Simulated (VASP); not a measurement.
Computed with PBE GGA, VASP's PBE PAW potentials (set 64) (plane waves; VASP 6.6.1).

VASP input:

**POSCAR**
```
SiC(110) slab
24.3564520
  0.1798015444   0.0000000000   0.0000000000
  0.0000000000   0.1271389092   0.0000000000
  0.0000000000   0.0000000000   0.9999999816
Si C
6 6
Cart
  0.1720825138   0.0000000000   0.6485363426
  0.0911535452   0.0635694546   0.5975856238
  0.0009767411   0.0000000000   0.5312181065
  0.0908775133   0.0635694546   0.4687818751
  0.0012527729   0.0000000000   0.4024143578
  0.0821817416   0.0635694546   0.3514636389
  0.0472746802   0.0000000000   0.5960746147
  0.1371235756   0.0635694546   0.6585672993
  0.0458431914   0.0000000000   0.4680372211
  0.1357439636   0.0635694546   0.5319627605
  0.0472228033   0.0000000000   0.3414326823
  0.1371754524   0.0635694546   0.4039253669
```

INCAR:
```
IDIPOL  =  3
NELM  =  100   ! most electronic steps
LVHAR  =  .TRUE.
ENCUT  =  450   ! plane-wave cut-off (eV)
LDIPOL  =  .TRUE.
DIPOL  =  0.5 0.5 0.5
LWAVE  =  .FALSE.
LREAL  =  .FALSE.   ! projection in real space or not
SIGMA  =  0.05   ! width (eV)
NELMIN  =  4
GGA  =  PE   ! PBE
ALGO  =  Normal
LASPH  =  .TRUE.   ! aspherical one-centre terms
LCHARG  =  .FALSE.
EDIFF  =  1E-6   ! SCF stop (eV)
ISMEAR  =  0   ! Gaussian
LORBIT  =  11   ! lm-projected
SYSTEM  =  SiC(110) slab
PREC  =  Normal
```

**KPOINTS**
```
Regular mesh
0
G
  5 7 1
0 0 0
```

POTCAR, in this order: Si C (PBE.64 set). Program: vasp_std. Read from the step before: WAVECAR.

What VASP printed:

OSZICAR:
```
       N       E                     dE             d eps       ncg     rms          rms(c)
DAV:   1    -0.854682527130E+02   -0.85468E+02   -0.50138E-07   561   0.451E-03    0.458E-04
DAV:   2    -0.854682527049E+02    0.81936E-08   -0.14434E-07   512   0.244E-03    0.396E-04
DAV:   3    -0.854682527018E+02    0.30859E-08   -0.49504E-08   498   0.143E-03    0.357E-04
DAV:   4    -0.854682526993E+02    0.24720E-08   -0.19448E-08   463   0.868E-04
   1 F= -.85468253E+02 E0= -.85468253E+02  d E =-.186781E-14
```

**OUTCAR**
```
------------------------ aborting loop because EDIFF is reached ----------------------------------------
  FORCE on cell =-STRESS in cart. coord.  units (eV):
  Direction    XX          YY          ZZ          XY          YZ          ZX
  --------------------------------------------------------------------------------------
  Total        1.8041156      1.0358072     -0.2271898      0.0000000      0.0000000      0.0000000
  in kB        8.7510662      5.0243000     -1.1020098      0.0000000      0.0000000      0.0000000
  external PRESSURE =       4.2244521 kB  Pullay stress =       0.0000000 kB
  volume of cell :      330.30
      direct lattice vectors                 reciprocal lattice vectors
     4.379327687  0.000000000  0.000000000     0.228345552  0.000000000  0.000000000
     0.000000000  3.096652740  0.000000000     0.000000000  0.322929332  0.000000000
     0.000000000  0.000000000 24.356451551     0.000000000  0.000000000  0.041056884
 POSITION                                       TOTAL-FORCE (eV/Angst)
 -----------------------------------------------------------------------------------
      4.19132      0.00000     15.79604        -0.002006      0.000000      0.002978
      2.22018      1.54833     14.55507        -0.005499      0.000000      0.024642
      0.02379      0.00000     12.93859        -0.025729      0.000000     -0.012919
      2.21345      1.54833     11.41786        -0.025729      0.000000      0.012919
      0.03051      0.00000      9.80139        -0.005499      0.000000     -0.024642
      2.00166      1.54833      8.56041        -0.002006      0.000000     -0.002978
      1.15144      0.00000     14.51826         0.004412      0.000000     -0.024310
      3.33984      1.54833     16.04036         0.019440      0.000000     -0.007478
      1.11658      0.00000     11.39973         0.009381      0.000000      0.003751
      3.30624      1.54833     12.95673         0.009381      0.000000     -0.003751
      1.15018      0.00000      8.31609         0.019440      0.000000      0.007478
      3.34111      1.54833      9.83819         0.004412      0.000000      0.024310
 -----------------------------------------------------------------------------------
    total drift:                                0.000574      0.000000      0.000000
  FREE ENERGIE OF THE ION-ELECTRON SYSTEM (eV)
  ---------------------------------------------------
  free  energy   TOTEN  =       -85.4682526993 eV

  energy  without entropy=      -85.4682526993  energy(sigma->0) =      -85.46825270

 total charge

# of ion       s       p       d       tot
------------------------------------------
    1        0.752   0.938   0.000   1.690
    2        0.701   0.950   0.000   1.652
    3        0.708   0.951   0.000   1.659
    4        0.708   0.951   0.000   1.659
    5        0.701   0.950   0.000   1.652
    6        0.752   0.938   0.000   1.690
    7        0.848   1.689   0.000   2.537
    8        0.862   1.644   0.000   2.506
    9        0.840   1.681   0.000   2.521
   10        0.840   1.681   0.000   2.521
   11        0.862   1.644   0.000   2.506
   12        0.848   1.689   0.000   2.537
--------------------------------------------------
tot          9.421  15.708   0.000  25.129
```
(Selected blocks of OUTCAR.)

### OUTCAR
```
 val. band max:       -0.2875060068   @ k =   0.4000   0.4286   0.0000

 cond. band min:       0.5099061080   @ k =   0.0000   0.4286   0.0000


 Fermi energy:        -0.0220781106

 k-point     1 :       0.0000    0.0000    0.0000
  band No.  band energies     occupation
      1     -15.8115      2.00000
      2     -15.0942      2.00000
      3     -13.6514      2.00000
      4     -11.9570      2.00000
      5     -11.0955      2.00000
      6     -10.9982      2.00000
      7      -8.3110      2.00000
      8      -7.7756      2.00000
      9      -6.7591      2.00000
     10      -5.9708      2.00000
     11      -5.2913      2.00000
     12      -4.6384      2.00000
     13      -4.1078      2.00000
     14      -3.8146      2.00000
     15      -3.7832      2.00000
     16      -3.4355      2.00000
     17      -2.5770      2.00000
     18      -2.3814      2.00000
     19      -2.2853      2.00000
     20      -1.7190      2.00000
     21      -1.1947      2.00000
     22      -0.8398      2.00000
     23      -0.8317      2.00000
     24      -0.4615      2.00000
     25       1.2566      0.00000
     26       2.2156      0.00000
     27       2.5683      0.00000
     28       2.9873      0.00000
     29       3.9287      0.00000
     30       4.4549      0.00000
     31       4.9191      0.00000

 k-point     2 :       0.2000    0.0000    0.0000
  band No.  band energies     occupation
      1     -15.5568      2.00000
      2     -14.8522      2.00000
      3     -13.4578      2.00000
      4     -12.0819      2.00000
      5     -11.9792      2.00000
      6     -11.7630      2.00000
      7      -7.8146      2.00000
      8      -7.7371      2.00000
      9      -7.1608      2.00000
     10      -5.9356      2.00000
     11      -4.7105      2.00000
     12      -4.5818      2.00000
     13      -3.8226      2.00000
     14      -3.6172      2.00000
     15      -3.2698      2.00000
     16      -3.2327      2.00000
     17      -2.5519      2.00000
...
```

At this cut-off the stress carries a Pulay error, which pulls relaxed volumes low.

The cell is a thin slab with vacuum, built from SiC (zinc blende): (110) face.
